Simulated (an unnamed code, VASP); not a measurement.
# CuF: VASP beside the unnamed code, part 2 of 2

Wanted: the spread between two codes on one cell, functional and k mesh. The cell is generated by rule, not measured, and may not be a known phase. The cell is taken from a series of runs on this material, whose earlier steps may have relaxed, scaled, displaced or heated it; both programs get it as it stands.

VASP 6.6.1 and the unnamed code.

So far. Step 2 (unnamed code: single point, PBEsol, pair 1): The run ends at a pressure of 0.29 GPa, with forces up to 0.14 eV/Å.

The structure was built from a prototype and need not be the compound's stable phase.

### Step 4. Comparison

Known differences besides the potentials themselves: the data sets hold 156 valence electrons in the unnamed code (on its default PAW (the set named soft_2) files) and 108 in VASP; the cutoff is 420 eV in the unnamed code and 600 eV in VASP; the unnamed code makes its cores anew for this functional, VASP keeps those of its PBE data sets. Total energies have different zeros and are not compared.

Both answers:

```csv
quantity,unnamed code,VASP,difference
pressure (GPa),0.29,0.14,+0.15
```

Forces on 7 of the 12 atoms, those with the largest forces and the largest differences (eV/Å; atoms numbered as in POSCAR):

```csv
atom,"unnamed code x, y, z","VASP x, y, z"
Cu1,"-0.042, 0.117, 0.041","-0.044, 0.123, 0.043"
Cu2,"-0.081, -0.095, 0.041","-0.084, -0.099, 0.043"
Cu3,"0.123, -0.022, 0.041","0.128, -0.023, 0.043"
Cu4,"0.081, -0.095, -0.041","0.084, -0.099, -0.043"
Cu5,"0.042, 0.117, -0.041","0.044, 0.123, -0.043"
F10,"0.000, 0.000, -0.142","0.000, 0.000, -0.114"
F12,"0.000, 0.000, 0.142","0.000, 0.000, 0.114"
```

The forces differ by 6.9 meV/Å r.m.s., which is 11.0 % of the r.m.s. force of 0.062 eV/Å (both taken over all components).

### Step 5. VASP: single point, PBEsol, pair 2

A single point takes one fixed geometry, so differences don't come from the geometry; what else differs is listed under the comparison.

INCAR reads:

```
SYSTEM = CuF
PREC = Accurate
ENCUT = 600
EDIFF = 1E-06
NELM = 120
ISMEAR = 1
SIGMA = 0.2
LREAL = .FALSE.
ALGO = Normal
GGA = PS
NBANDS = 66
LASPH = .TRUE.
LORBIT = 11
LWAVE = .FALSE.
LCHARG = .FALSE.
ISIF = 2
GGA_COMPAT = .FALSE.
KPAR = 2
```

POSCAR reads:

```
CuF
1.0
    4.0836402963     -2.3576853681      0.0000000000
    4.0836355711      2.3576935525      0.0000000000
    0.0000000000      0.0000000000      6.4699573338
Cu F
6 6
Direct
    0.3216435441      0.3391780377      0.9999999216
    0.6725115429      0.6549767056      0.9999999216
    0.0058448762      0.0058447044      0.9999999216
    0.3450230981      0.3274882608      0.4999999216
    0.6608217660      0.6783562596      0.4999999216
    0.9941550993      0.9941549274      0.4999999216
    0.6666666544      0.3333331493      0.2499999216
    0.9999999878      0.6666664826      0.2499999216
    0.3333333211      0.9999998159      0.2499999216
    0.9999999878      0.3333331493      0.7159969919
    0.3333333211      0.6666664826      0.7499999216
    0.6666666544      0.9999998159      0.7840028513
```

KPOINTS reads:

```
Automatic mesh
0
Gamma
9 9 6
0 0 0
```

The projector-augmented-wave data sets are Cu and F (PBE family, release 64).

Started as:

```console
$ mpirun -np 2 vasp_std
```

Numbers of over 12 decimals in the logs are rounded to 6 here.

The log of the run:

```text
[banner, memory and clock lines left out]
running    2 mpi-ranks, on    1 nodes
[...]
[... a notice as in an earlier step ...]

 LDA part: xc-table for (Slater+PW92), standard interpolation
 POSCAR, INCAR and KPOINTS ok, starting setup
[...]
entering main loop
       N       E                     dE             d eps       ncg     rms          rms(c)
DAV:   1     0.163319688774E+04    0.16332E+04   -0.52352E+04  8456   0.294E+03
DAV:   2     0.343561667984E+03   -0.12896E+04   -0.12146E+04  8192   0.707E+02
DAV:   3    -0.858501111851E+01   -0.35215E+03   -0.33256E+03  9164   0.340E+02
DAV:   4    -0.515264948785E+02   -0.42941E+02   -0.41428E+02 12568   0.129E+02
[...]
DAV:  13    -0.469316604271E+02    0.46423E-05   -0.49756E-05 10510   0.676E-02    0.213E-02
DAV:  14    -0.469316539321E+02    0.64950E-05   -0.20562E-05 10008   0.478E-02    0.357E-03
DAV:  15    -0.469316540973E+02   -0.16522E-06   -0.55389E-06  8934   0.158E-02
   1 F= -.46931654E+02 E0= -.46942464E+02  d E =0.324292E-01
```

Parts of OUTCAR (step 5):

```text
  Total        0.4081797      0.4081797      0.4736105      0.0000000     -0.0000000      0.0000000
  in kB        5.2492433      5.2492433      6.0906917      0.0000000     -0.0000000      0.0000000
  external PRESSURE =       5.5297261 kB  Pullay stress =       0.0000000 kB

 POSITION                                       TOTAL-FORCE (eV/Angst)
 -----------------------------------------------------------------------------------
      2.69856      0.04134      6.46996        -0.052433      0.205480      0.102525
      5.42098     -0.04134      6.46996        -0.151734     -0.148148      0.102525
      0.04774     -0.00000      6.46996         0.204167     -0.057332      0.102525
      2.74629     -0.04134      3.23498         0.151735     -0.148148     -0.102525
      5.46872      0.04135      3.23498         0.052433      0.205480     -0.102525
      8.11954      0.00001      3.23498        -0.204167     -0.057332     -0.102525
      4.08364     -0.78589      1.61749        -0.000000      0.026046     -0.000000
      6.80606     -0.78589      1.61749         0.022557     -0.013023     -0.000000
      5.44485      1.57180      1.61749        -0.022557     -0.013023     -0.000000
      5.44485     -1.57179      4.63247        -0.000000     -0.000000     -0.123258
      4.08364      0.78590      4.85247        -0.000000     -0.000000     -0.000000
      6.80606      0.78590      5.07246        -0.000000     -0.000000      0.123258
 -----------------------------------------------------------------------------------
    total drift:                                0.000023      0.000048      0.001223

  FREE ENERGIE OF THE ION-ELECTRON SYSTEM (eV)
  ---------------------------------------------------
  free  energy   TOTEN  =       -46.9316540973 eV

  energy  without entropy=      -46.9640832885  energy(sigma->0) =      -46.94246383

[... 2 parts as in an earlier step ...]

[... 1 further part left out ...]
[key lines of the parts left out:]
E-fermi :   4.7997
```

The run ends at a pressure of 0.55 GPa, with forces up to 0.24 eV/Å.

### Step 6. The unnamed code: single point, PBEsol, pair 2

The same cell, functional, mesh and smearing now go to the unnamed code, which takes its cutoff from its data sets.

The cell is taken from a series of runs on this material, whose earlier steps may have relaxed, scaled, displaced or heated it; both programs get it as it stands.

input.yaml reads:

```yaml
crystal:
  lattice:
    - [4.0836402963, -2.3576853681, 0.0]
    - [4.0836355711, 2.3576935525, 0.0]
    - [0.0, 0.0, 6.4699573338]
  atoms:
    - { symbol: Cu, position: [0.3216436049, 0.3391782037, -7.84e-08] }
    - { symbol: Cu, position: [0.6725115108, 0.6549767664, 0.0] }
    - { symbol: Cu, position: [0.0058444603, 0.0058452419, 7.84e-08] }
    - { symbol: Cu, position: [0.3450230618, 0.327488463, 0.4999999216] }
    - { symbol: Cu, position: [0.6608218226, 0.6783565669, 0.5] }
    - { symbol: Cu, position: [-0.0058444603, -0.0058452419, 0.5000000784] }
    - { symbol: F, position: [0.6666666667, 0.3333333333, 0.2499998949] }
    - { symbol: F, position: [0.0, 0.6666666667, 0.2500000509] }
    - { symbol: F, position: [0.3333333333, 0.0, 0.2500000542] }
    - { symbol: F, position: [1.0, 0.3333333333, 0.7159966846] }
    - { symbol: F, position: [0.3333333333, 0.6666666667, 0.7499995379] }
    - { symbol: F, position: [0.6666666667, 0.0, 0.784002544] }
kpoints:
  mp_grid: { grid: [9, 9, 6] }
hamiltonian:
  xc: pbesol
scf:
  occupations: { method: methfessel_paxton, width: 0.2 }
output:
  forces: true
  stress: true
  eigenvalues: true
```

Started as:

```console
$ dft run input.yaml --threads 4 --pin off --max-ram 7168MiB --backend cpu --events-out ev --progress --plain --runs-dir out
```

The log of the run:

```text
[...]
Crystal: 12 atoms, lattice volume = 124.585 Å³
Basis set: ecut = 420 eV, 2427 PW (Γ), exchange–correlation on 64×64×90 points (8 copies of the dense FFT grid, shifted against one another)
Bands: 94, of which v1, the nominal top of the filled ones, is band 78 counted from 1 (77 counted from 0)
Symmetry: 6 space group operations
[...]
k-point 0: bands = [... 74 lower, 10.7757, 10.9306, 10.9319, 10.9551, 10.9551, 14.3090, 16.5257, 18.0474, ... 12 higher]
  k-point 1: bands = [... 74 lower, 10.7652, 11.0097, 11.0128, 11.0261, 11.0268, 13.7561, 17.0469, 17.9097, ... 12 higher]
  k-point 2: bands = [... 74 lower, 10.9412, 11.1264, 11.1362, 11.1365, 11.1647, 12.7581, 17.5066, 17.7114, ... 12 higher]
  k-point 61: bands = [... 74 lower, 10.7587, 10.7684, 10.8198, 10.8198, 13.4941, 13.4941, 13.8676, 13.9080, ... 12 higher]
[key lines of the parts left out:]
SCF converged after 11 iterations
Free energy (F): -44327.551428 eV
Fermi energy:    11.207342 eV
P = ⅓ Tr σ = 0.7015 GPa (7.015 kbar)
```

Wall time 19 s (4 threads of Arm Neoverse V2, shared host); peak memory 0.83 GiB.

The run ends at a pressure of 0.70 GPa, with forces up to 0.23 eV/Å.

### Step 7. Side by side

What differs besides the data sets and the points named for the pairs above, as far as they apply: the data sets hold 156 valence electrons in the unnamed code (on its default PAW (the set named soft_2) files) and 108 in VASP. Total energies have different zeros and are not compared.

Compared:

```csv
quantity,unnamed code,VASP,difference
pressure (GPa),0.70,0.55,+0.15
```

Forces on 8 of the 12 atoms, those with the largest forces and the largest differences (eV/Å; atoms numbered as in POSCAR):

```csv
atom,"unnamed code x, y, z","VASP x, y, z"
Cu1,"-0.050, 0.196, 0.099","-0.052, 0.205, 0.103"
Cu2,"-0.145, -0.142, 0.099","-0.152, -0.148, 0.103"
Cu3,"0.195, -0.054, 0.099","0.204, -0.057, 0.103"
Cu4,"0.145, -0.142, -0.099","0.152, -0.148, -0.103"
Cu5,"0.050, 0.196, -0.099","0.052, 0.205, -0.103"
Cu6,"-0.195, -0.054, -0.099","-0.204, -0.057, -0.103"
F10,"0.000, 0.000, -0.165","0.000, 0.000, -0.123"
F12,"0.000, 0.000, 0.165","0.000, 0.000, 0.123"
```

The forces differ by 11 meV/Å r.m.s., which is 10.6 % of the r.m.s. force of 0.101 eV/Å (both taken over all components).

### Step 8. VASP: single point, PBEsol, pair 3

With cell and atoms fixed, the geometry can't cause a difference; cores, projectors, grids and the points listed under the comparison can.

INCAR is that of step 5.

POSCAR reads:

```
CuF
1.0
    4.0836402963     -2.3576853681      0.0000000000
    4.0836355711      2.3576935525      0.0000000000
    0.0000000000      0.0000000000      6.4699573338
Cu F
6 6
Direct
    0.3163300036      0.3418347215      0.9999998860
    0.6751683048      0.6496630870      0.9999998860
    0.0085016381      0.0085013882      0.9999998860
    0.3503366274      0.3248314096      0.4999998860
    0.6581649929      0.6836697108      0.4999998860
    0.9914983262      0.9914980763      0.4999998860
    0.6666666488      0.3333330656      0.2499998860
    0.9999999822      0.6666663989      0.2499998860
    0.3333333155      0.9999997322      0.2499998860
    0.9999999822      0.3333330656      0.7005410792
    0.3333333155      0.6666663989      0.7499998860
    0.6666666488      0.9999997322      0.7994586929
```

KPOINTS is that of step 5.

Started as:

```console
$ mpirun -np 2 vasp_std
```

The log of the run:

```text
[... set-up lines as in an earlier step ...]
 entering main loop
       N       E                     dE             d eps       ncg     rms          rms(c)
DAV:   1     0.163667654461E+04    0.16367E+04   -0.52333E+04  8416   0.294E+03
DAV:   2     0.343630344060E+03   -0.12930E+04   -0.12174E+04  8200   0.708E+02
DAV:   3    -0.838168819146E+01   -0.35201E+03   -0.33312E+03  9222   0.339E+02
DAV:   4    -0.516051575598E+02   -0.43223E+02   -0.41714E+02 12612   0.129E+02
[...]
DAV:  14    -0.469833459064E+02    0.54666E-05   -0.23639E-05 11688   0.702E-02    0.844E-03
DAV:  15    -0.469833455116E+02    0.39482E-06   -0.14480E-05 11288   0.258E-02    0.399E-03
DAV:  16    -0.469833453065E+02    0.20510E-06   -0.15903E-06  5352   0.126E-02
   1 F= -.46983345E+02 E0= -.46993895E+02  d E =0.316480E-01
```

OUTCAR, selected parts (step 8):

```text
  Total        1.1650505      1.1650505      1.1188411      0.0000000      0.0000000      0.0000000
  in kB       14.9826996     14.9826996     14.3884416      0.0000000      0.0000000      0.0000000
  external PRESSURE =      14.7846136 kB  Pullay stress =       0.0000000 kB

 POSITION                                       TOTAL-FORCE (eV/Angst)
 -----------------------------------------------------------------------------------
      2.68771      0.06013      6.46996        -0.047467      0.321813      0.203262
      5.41013     -0.06013      6.46996        -0.254965     -0.202014      0.203262
      0.06943     -0.00000      6.46996         0.302431     -0.119799      0.203262
      2.75714     -0.06013      3.23498         0.254965     -0.202013     -0.203262
      5.47957      0.06014      3.23498         0.047466      0.321813     -0.203262
      8.09784      0.00001      3.23498        -0.302431     -0.119800     -0.203262
      4.08364     -0.78589      1.61749        -0.000000      0.051996     -0.000000
      6.80606     -0.78589      1.61749         0.045030     -0.025998     -0.000000
      5.44485      1.57180      1.61749        -0.045030     -0.025998     -0.000000
      5.44485     -1.57179      4.53247         0.000000      0.000000     -0.046919
      4.08364      0.78590      4.85247         0.000000      0.000000     -0.000000
      6.80606      0.78590      5.17246         0.000000      0.000000      0.046919
 -----------------------------------------------------------------------------------
    total drift:                                0.000039      0.000499      0.001658

  FREE ENERGIE OF THE ION-ELECTRON SYSTEM (eV)
  ---------------------------------------------------
  free  energy   TOTEN  =       -46.9833453065 eV

  energy  without entropy=      -47.0149933175  energy(sigma->0) =      -46.99389464

[... 2 parts as in an earlier step ...]

[... 1 further part left out ...]
[key lines of the parts left out:]
E-fermi :   4.8162
```

The run ends at a pressure of 1.48 GPa, with forces up to 0.38 eV/Å.

### Step 9. The unnamed code: single point, PBEsol, pair 3

The same cell, functional, mesh and smearing now go to the unnamed code, which takes its cutoff from its data sets.

The cell is taken from a series of runs on this material, whose earlier steps may have relaxed, scaled, displaced or heated it; both programs get it as it stands.

input.yaml reads:

```yaml
crystal:
  lattice:
    - [4.0836402963, -2.3576853681, 0.0]
    - [4.0836355711, 2.3576935525, 0.0]
    - [0.0, 0.0, 6.4699573338]
  atoms:
    - { symbol: Cu, position: [0.316330092, 0.3418349629, -1.14e-07] }
    - { symbol: Cu, position: [0.6751682581, 0.6496631754, 0.0] }
    - { symbol: Cu, position: [0.0085010331, 0.0085021701, 1.14e-07] }
    - { symbol: Cu, position: [0.3503365747, 0.3248317037, 0.499999886] }
    - { symbol: Cu, position: [0.6581650752, 0.6836701579, 0.5] }
    - { symbol: Cu, position: [-0.0085010331, -0.0085021701, 0.500000114] }
    - { symbol: F, position: [0.6666666667, 0.3333333333, 0.2499998471] }
    - { symbol: F, position: [0.0, 0.6666666667, 0.250000074] }
    - { symbol: F, position: [0.3333333333, 0.0, 0.2500000789] }
    - { symbol: F, position: [1.0, 0.3333333333, 0.7005406321] }
    - { symbol: F, position: [0.3333333333, 0.6666666667, 0.7499993279] }
    - { symbol: F, position: [0.6666666667, 0.0, 0.7994582458] }
kpoints:
  mp_grid: { grid: [9, 9, 6] }
hamiltonian:
  xc: pbesol
scf:
  occupations: { method: methfessel_paxton, width: 0.2 }
output:
  forces: true
  stress: true
  eigenvalues: true
```

Started as:

```console
$ dft run input.yaml --threads 4 --pin off --max-ram 7168MiB --backend cpu --events-out ev --progress --plain --runs-dir out
```

The log of the run:

```text
[...]
Crystal: 12 atoms, lattice volume = 124.585 Å³
Basis set: ecut = 420 eV, 2427 PW (Γ), exchange–correlation on 64×64×90 points (8 copies of the dense FFT grid, shifted against one another)
Bands: 94, of which v1, the nominal top of the filled ones, is band 78 counted from 1 (77 counted from 0)
Symmetry: 6 space group operations
[...]
k-point 0: bands = [... 74 lower, 10.7650, 10.9586, 10.9645, 11.0023, 11.0023, 14.2444, 16.4465, 17.8855, ... 12 higher]
  k-point 1: bands = [... 74 lower, 10.7604, 11.0273, 11.0351, 11.0609, 11.0634, 13.7160, 16.8836, 17.7403, ... 12 higher]
  k-point 2: bands = [... 74 lower, 10.9029, 11.1371, 11.1594, 11.1608, 11.1967, 12.7466, 17.2521, 17.5637, ... 12 higher]
  k-point 61: bands = [... 74 lower, 10.7803, 10.7980, 10.8666, 10.8666, 13.3757, 13.3757, 13.8923, 13.9720, ... 12 higher]
[key lines of the parts left out:]
SCF converged after 8 iterations
Free energy (F): -44327.611527 eV
Fermi energy:    11.224638 eV
P = ⅓ Tr σ = 1.4564 GPa (14.564 kbar)
```

Elapsed: 17 s, on 4 threads of Arm Neoverse V2, shared host; peak memory 0.84 GiB.

The run ends at a pressure of 1.46 GPa, with forces up to 0.37 eV/Å.

### Step 10. Comparison

What differs besides the data sets and the points named for the pairs above, as far as they apply: the data sets hold 156 valence electrons in the unnamed code (on its default PAW (the set named soft_2) files) and 108 in VASP. Total energies have different zeros and are not compared.

Compared:

```csv
quantity,unnamed code,VASP,difference
pressure (GPa),1.46,1.48,-0.02
```

Forces on 8 of the 12 atoms, those with the largest forces and the largest differences (eV/Å; atoms numbered as in POSCAR):

```csv
atom,"unnamed code x, y, z","VASP x, y, z"
Cu1,"-0.046, 0.306, 0.196","-0.047, 0.322, 0.203"
Cu2,"-0.242, -0.193, 0.196","-0.255, -0.202, 0.203"
Cu3,"0.288, -0.114, 0.196","0.302, -0.120, 0.203"
Cu4,"0.242, -0.193, -0.196","0.255, -0.202, -0.203"
Cu5,"0.046, 0.306, -0.196","0.047, 0.322, -0.203"
Cu6,"-0.288, -0.114, -0.196","-0.302, -0.120, -0.203"
F10,"0.000, 0.000, -0.104","0.000, 0.000, -0.047"
F12,"0.000, 0.000, 0.104","0.000, 0.000, 0.047"
```

The forces differ by 15 meV/Å r.m.s., which is 9.7 % of the r.m.s. force of 0.158 eV/Å (both taken over all components).

### Step 11. Further runs

Further runs change the set-up of one program: the unnamed code's method, potentials or start, or VASP's data sets, cutoff or form of LDA. The table gives the unnamed code less VASP for each quantity, since a change that brings one quantity closer may part another.

```csv
run,r.m.s. force difference (meV/Å),pressure (GPa)
as above,15,-0.022
VASP with the data sets Cu_sv_GW and F and a cutoff of 700 eV,5.9,3.0
```

### Step 12. What came out

| Item | Value |
| --- | --- |
| r.m.s. force difference (single point, PBEsol, pair 1) | 6.9 meV/Å |
| r.m.s. force difference (single point, PBEsol, pair 2) | 11 meV/Å |
| r.m.s. force difference (single point, PBEsol, pair 3) | 15 meV/Å |

What this shows: The r.m.s. force difference is 15 meV/Å (single point, PBEsol, pair 3), beyond the 12 meV/Å picked in this series as the mark of a large difference. The data sets hold unlike numbers of valence electrons (156 in the unnamed code and 108 in VASP), so part of the differences may come from the potentials. Single point, PBEsol, pair 3, VASP with the data sets Cu_sv_GW and F and a cutoff of 700 eV: r.m.s. force difference goes from 15 to 5.9 meV/Å; the difference in pressure goes from -0.022 to 3.0 GPa. 2 further pairs of this series are not shown here. Such differences can come from data sets, numerical settings and the points named under the comparisons, not from the functional's error against experiment.

[Lines on the potential files, build, host, timing and source positions are cut from VASP's logs without a mark.]

[Logs are printed without paths, hosts, clocks, repeated set-up lines and the standing remarks that a program may print on its own settings, such as how far it seeks lower states.]

[Hosts, paths, dates, database ids (printed as entryN), source tags and the programs' standing remarks are cut or masked in the printed files.]

[VASP runs that did not converge can be left out without a line of their own.]
